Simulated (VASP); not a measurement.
# Ni5C2 in VASP: settings compared, part 2 of 2

VASP 6.6.1. The steps go on from the part before.

**4. Single point, rev-vdW-DF2, collinear spin, ferromagnetic start**

Input file INCAR:

```
AGGAC    = 0.0          
ALGO     = Fast           # electronic algorithm
EDIFF    = 1E-6           # SCF threshold, eV
ENCUT    = 520            # plane-wave cutoff, eV
GGA      = MK             # functional
ISIF     = 2              # what is computed and relaxed
ISMEAR   = -1             # smearing method
ISPIN    = 2              # spin polarisation
LASPH    = True           # aspherical terms in the spheres
LCHARG   = False          # write CHGCAR
LMAXMIX  = 4              # l up to which the mixer works
LORBIT   = 11             # projections on sites
LREAL    = False          # projectors in reciprocal space
LUSE_VDW = True         
LWAVE    = False          # write WAVECAR
MAGMOM   = 1 1 1 1 1 0 0  # initial moments
NBANDS   = 42             # bands
NELM     = 150            # most SCF steps
PARAM1   = 0.1234       
PARAM2   = 0.711357     
PREC     = Accurate       # precision mode
SIGMA    = 0.05           # smearing width, eV
ZAB_VDW  = -1.8867
```

Input file KPOINTS:

```
k-points
0
Gamma
  12 12 1
```

Input file POSCAR:

```
Ni5C2
1.0
    2.4920000000      0.0000000000      0.0000000000
   -1.2460000000      2.1581353062      0.0000000000
    0.0000000000      0.0000000000     24.9360000000
Ni C
5 2
Direct
    0.0000000000      0.0000000000      0.2606673083
    0.3333333333      0.6666666667      0.3422361245
    0.6666666667      0.3333333333      0.4238049406
    0.0000000000      0.0000000000      0.5053737568
    0.3333333333      0.6666666667      0.5869425730
    0.3333333333      0.6666666667      0.7393326917
    0.6666666667      0.3333333333      0.7393326917
```

Potentials or basis: VASP PAW PBE potentials, release 64 (Ni, C).

On the command line:

```bash
$ cat potpaw_PBE.64/Ni/POTCAR potpaw_PBE.64/C/POTCAR > POTCAR
$ mpirun -np 1 vasp_std > vasp.out
```

OUTCAR:

```text
EDIFF = 1E-6
   ENCUT = 520
   GGA = MK
   ISIF = 2
   ISMEAR = -1
   ISPIN = 2
   LASPH = True
   LORBIT = 11
   LREAL = False
   NELM = 150
   PREC = Accurate

 ion  position               nearest neighbor table
   1  0.000  0.000  0.261-   2 2.49   2 2.49   2 2.49
   2  0.333  0.667  0.342-   3 2.49   3 2.49   3 2.49   1 2.49   1 2.49   1 2.49
   3  0.667  0.333  0.424-   2 2.49   2 2.49   2 2.49   4 2.49   4 2.49   4 2.49
   4  0.000  0.000  0.505-   3 2.49   5 2.49   3 2.49   5 2.49   3 2.49   5 2.49
   5  0.333  0.667  0.587-   4 2.49   4 2.49   4 2.49
   6  0.333  0.667  0.739-   7 1.44   7 1.44   7 1.44
   7  0.667  0.333  0.739-   6 1.44   6 1.44   6 1.44

  LATTYP: Found a hexagonal cell.
 ALAT       =     2.4920000000
 C/A-ratio  =    10.0064205457

  Lattice vectors:

 A1 = (   2.4920000000,   0.0000000000,   0.0000000000)
 A2 = (  -1.2460000000,   2.1581353062,   0.0000000000)
 A3 = (   0.0000000000,   0.0000000000,  24.9360000000)
[... 1890 lines left out ...]
  Total       -4.7974300     -4.7974300     -2.3042850     -0.0000000      0.0000000      0.0000000
  in kB      -57.3146615    -57.3146615    -27.5291802     -0.0000000      0.0000000      0.0000000
  external PRESSURE =     -47.3861677 kB  Pullay stress =       0.0000000 kB

 VOLUME and BASIS-vectors are now :
 -----------------------------------------------------------------------------
  energy-cutoff  :      520.00
  volume of cell :      134.11
      direct lattice vectors                 reciprocal lattice vectors
     2.492000000  0.000000000  0.000000000     0.401284109  0.231681488  0.000000000
    -1.246000000  2.158135306  0.000000000     0.000000000  0.463362977  0.000000000
     0.000000000  0.000000000 24.936000000     0.000000000  0.000000000  0.040102663

 POSITION                                       TOTAL-FORCE (eV/Angst)
 -----------------------------------------------------------------------------------
      0.00000      0.00000      6.50000         0.000000     -0.000000      0.307298
     -0.00000      1.43876      8.53400        -0.000000      0.000000     -0.110746
      1.24600      0.71938     10.56800        -0.000000     -0.000000      0.000768
      0.00000      0.00000     12.60200        -0.000000     -0.000000      0.108004
     -0.00000      1.43876     14.63600         0.000000     -0.000000     -0.244631
     -0.00000      1.43876     18.43600        -0.000000     -0.000000     -0.034520
      1.24600      0.71938     18.43600        -0.000000     -0.000000     -0.026174
 -----------------------------------------------------------------------------------
    total drift:                                0.000002     -0.000001     -0.001702

  FREE ENERGIE OF THE ION-ELECTRON SYSTEM (eV)
  ---------------------------------------------------
  free  energy   TOTEN  =       -30.8036697189 eV

  energy  without entropy=      -30.7236148922  energy(sigma->0) =      -30.76364231

Total vdW correction in eV:      9.9741331

 total charge

# of ion       s       p       d       tot
------------------------------------------
    1        0.488   0.373   8.319   9.180
    2        0.493   0.487   8.329   9.309
    3        0.499   0.490   8.326   9.315
    4        0.493   0.487   8.329   9.309
    5        0.489   0.375   8.318   9.181
    6        0.852   1.755   0.000   2.608
    7        0.852   1.755   0.000   2.607
--------------------------------------------------
tot          4.167   5.721  41.621  51.509

 magnetization (x)

# of ion       s       p       d       tot
------------------------------------------
    1       -0.004  -0.021   0.690   0.665
    2       -0.007  -0.023   0.715   0.684
    3       -0.005  -0.023   0.687   0.658
    4       -0.007  -0.023   0.713   0.682
    5       -0.004  -0.021   0.684   0.658
    6       -0.000  -0.001   0.000  -0.002
    7        0.000   0.001   0.000   0.001
--------------------------------------------------
tot         -0.029  -0.113   3.489   3.347
```

OSZICAR:

```text
N       E                     dE             d eps       ncg     rms          rms(c)
DAV:   1     0.472498782065E+03    0.47250E+03   -0.25720E+04  3200   0.158E+03
DAV:   2     0.154538054201E+02   -0.45704E+03   -0.42293E+03  3260   0.348E+02
DAV:   3    -0.354145068258E+02   -0.50868E+02   -0.47995E+02  3786   0.141E+02
DAV:   4    -0.375795494723E+02   -0.21650E+01   -0.21135E+01  3668   0.259E+01
[... 34 lines left out ...]
RMM:  39    -0.308037052117E+02    0.10054E-03   -0.43189E-06  2824   0.704E-03    0.715E-03
RMM:  40    -0.308036735892E+02    0.31623E-04   -0.23726E-06  2661   0.450E-03    0.695E-03
RMM:  41    -0.308036676647E+02    0.59245E-05   -0.68809E-07  2494   0.274E-03    0.383E-03
RMM:  42    -0.308036687389E+02   -0.10742E-05   -0.36818E-07  2204   0.195E-03    0.143E-03
RMM:  43    -0.308036697189E+02   -0.97998E-06   -0.82684E-08  1685   0.122E-03
   1 F= -.30803670E+02 E0= -.30763642E+02  d E =-.800548E-01  mag=     3.2883
```

stdout:

```text
POSCAR found type information on POSCAR NiC
 POSCAR found :  2 types and       7 ions
 scaLAPACK will be used
 -----------------------------------------------------------------------------
|                                                                             |
|                                                                             |
|     You have switched on vdW-DFT.                                           |
[... 16 lines left out ...]
 -----------------------------------------------------------------------------

 LDA part: xc-table for (Slater+PW92), standard interpolation
 POSCAR, INCAR and KPOINTS ok, starting setup
 FFT: planning ... GRIDC
 FFT: planning ... GRID_SOFT
 FFT: planning ... GRID
 WAVECAR not read
 entering main loop
```

Run time: 23 min. Hardware: 1 thread of Intel Xeon Platinum 8259CL at 2.50GHz (Skylake/Cascade Lake), shared host; peak memory 0.79 GiB.

What came out:

| Quantity | Value |
| --- | --- |
| Free energy | -30.8037 eV |
| Largest force | 0.307 eV/Å |
| Band gap on the k mesh | none (metal or under the smearing width) |
| Net moment | 3.29 μB per cell |
| Site moments | Ni +0.67, +0.68, +0.66; C -0.00, +0.00 μB |
| Valence electrons inside the program's atomic spheres | Ni 9.18, 9.31; C 2.61 |

Forces in eV/Å, atoms in the order of the input:
```
Ni   0.000  0.000  0.307
Ni   0.000  0.000 -0.111
Ni   0.000  0.000  0.001
Ni   0.000  0.000  0.108
Ni   0.000  0.000 -0.245
C    0.000  0.000 -0.035
C    0.000  0.000 -0.026
```

Caveat: the PAW data sets were made with another functional, which shifts forces and pressure a little.

**5. Overview**

```tsv
level	gap on the mesh (eV)	moment (μB)	largest force (eV/Å)
optB88-vdW	none	3.24	0.19
optB86b-vdW	none	3.31	0.33
rev-vdW-DF2	none	3.29	0.31
```

Alike in all rows: task single point; potentials or basis VASP PAW PBE potentials, release 64 (Ni, C); spin collinear, ferromagnetic start; cell as given; k mesh 12 × 12 × 1; cutoff (eV) 520; smearing fermi-dirac 0.05 eV.

Every run on the cell as given and a fine mesh finds a metal.

Caveats: the PAW data sets were made with another functional, which shifts forces and pressure a little.

Total energies depend on the potentials used, so only differences within one code and one set of settings carry meaning.
